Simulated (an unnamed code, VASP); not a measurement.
## Two plane-wave programs on GaPCl2

```
Ga P Cl
1.0
     3.93156    0.00000    0.00000
    -1.96578    3.40483    0.00000
     0.00000    0.00000   33.98667
Ga P Cl
1 1 2
Direct
  0.33333 0.66667 0.48236
  0.66667 0.33333 0.46021
  0.33333 0.66667 0.54551
  0.66667 0.33333 0.39944
```

The cell was built by a generator and needn't be a form met in nature.

Alike in both runs: functional PBE; dispersion D3(BJ); k mesh 9 × 9 × 1; occupations gaussian, width 0.02 eV; no spin polarisation.

The unnamed code relaxed the structure, and its values are those at the end. VASP's run is a single point on that final structure, the one shown.

|  | VASP | unnamed code |
| --- | --- | --- |
| version | VASP 6.6.1 | unnamed code |
| potentials or method | VASP PAW PBE potentials, release 64 (Ga_d, P, Cl) | scalar-relativistic, plane waves, PAW |
| plane-wave cutoff (eV) | 520 | 420 |
| valence electrons in the cell | 32 | 32 |

|  | VASP | unnamed code | unnamed code less VASP |
| --- | --- | --- | --- |
| gap on the k mesh at the Fermi level (eV) | 1.57 | 1.58 | +0.005 |
| least direct gap on the mesh (eV) | 1.57 | 1.58 | +0.005 |
| rms of the force components (eV/Å) | 0.044 | 0.001 | -0.0427 |

With one functional, cell and mesh, what is left measures potentials, basis and numerics.

As with any semilocal functional, this PBE gap is likely too small.
